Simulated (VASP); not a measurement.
Method: PBEsol GGA, VASP's PBE PAW potentials (set 64) (plane waves; VASP).

The input files of a VASP run:

**POSCAR**
```
VN
1
    0.0000000000     2.0379495295     2.0379495295
    2.0379495295     0.0000000000     2.0379495295
    2.0379495295     2.0379495295     0.0000000000
V N
1 1
Direct
  0.0000000000   0.0000000000   0.0000000000
  0.5184008482   0.4815991518   0.5184008482
```

### KPOINTS
```
K-points
0
Gamma
 14 14 14
0 0 0
```

### INCAR
```
ALGO=Normal
EDIFF=1E-7
ENCUT=600
GGA=PS
ISIF=2
ISMEAR=1
LASPH=.TRUE.
LCHARG=.FALSE.
LMAXMIX=4
LREAL=.FALSE.
LWAVE=.FALSE.
NELM=100
PREC=Accurate
SIGMA=0.1
SYSTEM=VN
```

POTCAR, in this order: V_sv N (PBE.64 set). Program: vasp_std.

Output

**OSZICAR**
```
       N       E                     dE             d eps       ncg     rms          rms(c)
DAV:   1     0.157738311472E+03    0.15774E+03   -0.10989E+04  6344   0.175E+03
DAV:   2    -0.174654120505E+02   -0.17520E+03   -0.16951E+03  6809   0.450E+02
DAV:   3    -0.256054111672E+02   -0.81400E+01   -0.80028E+01  6848   0.101E+02
DAV:   4    -0.257216437409E+02   -0.11623E+00   -0.11616E+00  7189   0.116E+01
DAV:   5    -0.257230707601E+02   -0.14270E-02   -0.14268E-02  7054   0.116E+00    0.331E+01
DAV:   6    -0.215518798069E+02    0.41712E+01   -0.30843E+01  8278   0.744E+01    0.933E+00
DAV:   7    -0.206850364405E+02    0.86684E+00   -0.73791E+00  7538   0.356E+01    0.106E+01
DAV:   8    -0.205977025768E+02    0.87334E-01   -0.99906E-01  6746   0.155E+01    0.254E+00
DAV:   9    -0.205442980214E+02    0.53405E-01   -0.14169E-01  7150   0.596E+00    0.372E-01
DAV:  10    -0.205439542055E+02    0.34382E-03   -0.86532E-03  6644   0.113E+00    0.307E-01
DAV:  11    -0.205437250007E+02    0.22920E-03   -0.65407E-04  6559   0.361E-01    0.422E-02
DAV:  12    -0.205437313887E+02   -0.63879E-05   -0.45106E-05  6454   0.651E-02    0.582E-02
DAV:  13    -0.205437249851E+02    0.64035E-05   -0.23493E-05  6459   0.568E-02    0.371E-03
DAV:  14    -0.205437249781E+02    0.70354E-08   -0.49642E-07  6859   0.740E-03
   1 F= -.20543725E+02 E0= -.20543603E+02  d E =-.364632E-03
```

### OUTCAR
```
------------------------ aborting loop because EDIFF is reached ----------------------------------------
  FORCE on cell =-STRESS in cart. coord.  units (eV):
  Direction    XX          YY          ZZ          XY          YZ          ZX
  --------------------------------------------------------------------------------------
  Total       -0.0221216      0.3167169     -0.0221216     -0.0000000      0.0000000      0.0000000
  in kB       -2.0937132     29.9758501     -2.0937132     -0.0000000      0.0000000      0.0000000
  external PRESSURE =       8.5961413 kB  Pullay stress =       0.0000000 kB
  volume of cell :       16.93
      direct lattice vectors                 reciprocal lattice vectors
     0.000000000  2.037949530  2.037949530    -0.245344643  0.245344643  0.245344643
     2.037949530  0.000000000  2.037949530     0.245344643 -0.245344643  0.245344643
     2.037949530  2.037949530  0.000000000     0.245344643  0.245344643 -0.245344643
 POSITION                                       TOTAL-FORCE (eV/Angst)
 -----------------------------------------------------------------------------------
      0.00000      0.00000      0.00000         0.000000      0.481742      0.000000
      2.03795      2.11295      2.03795         0.000000     -0.481742      0.000000
 -----------------------------------------------------------------------------------
    total drift:                                0.000000     -0.000203      0.000000
  FREE ENERGIE OF THE ION-ELECTRON SYSTEM (eV)
  ---------------------------------------------------
  free  energy   TOTEN  =       -20.5437249781 eV

  energy  without entropy=      -20.5433603457  energy(sigma->0) =      -20.54360343
```
(Selected blocks of OUTCAR.)

The compound is VN in the rock salt structure, which distorts at low temperature. This cell was strained or had an atom moved on purpose. The run is not spin-polarised, so no magnetic state was tried. VASP warned that the highest band is occupied, so more bands are needed.
